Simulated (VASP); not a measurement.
VASP runs on HfSi$_{2}$ (space group Cmcm) share one base input (PBE GGA, plane waves, VASP's PBE PAW potentials (set 64)) and change the settings named in each case.

**POSCAR**
```
HfSi2
14.7582380
  0.1249591584  -0.5000000000   0.0000000000
  0.1249591584   0.5000000000   0.0000000000
  0.0000000000   0.0000000000   0.2500436705
Hf Si
2 4
Direct
  0.8942600000   0.1057400000   0.2500000000
  0.1057400000   0.8942600000   0.7500000000
  0.2502100000   0.7497900000   0.2500000000
  0.7497900000   0.2502100000   0.7500000000
  0.4471700000   0.5528300000   0.7500000000
  0.5528300000   0.4471700000   0.2500000000
```

**INCAR**
```
# general
SYSTEM  = HfSi2
PREC    = Accurate
ENCUT   = 300
LREAL   = F
LASPH   = T

# electronic loop
EDIFF   = 1E-6
NELM    = 100
ALGO    = Normal
LMAXMIX = 6

# smearing
ISMEAR  = 0
SIGMA   = 0.136

# functional
GGA     = PE

# ions
ISIF    = 2

# output
LWAVE   = F
LCHARG  = F
```

**KPOINTS**
```
Automatic mesh
0
Gamma
7 7 7
0 0 0
```

POTCAR, in this order: Hf_pv Si (PBE.64 set). Program: vasp_std.

Task: The input is changed, and against the base run the pressure drops by 3.71 GPa. What was changed between the two runs?
A) KPOINTS 5×5×5 Γ-centred mesh
B) GGA = PS
C) GGA_COMPAT = .FALSE., LNONCOLLINEAR = .TRUE., LSORBIT = .TRUE., MAGMOM = 0.0 0.0 0.0 0.0 0.0 0.0 0.0 0.0 0.0 0.0 0.0 0.0 0.0 0.0 0.0 0.0 0.0 0.0, program vasp_ncl

Result: B, GGA = PS

At this cut-off the stress carries a Pulay error, which pulls relaxed volumes low.

The structure comes from a computed database's HfSi2 entry; how it stands against other phases isn't given here. The cell was not relaxed at this level.
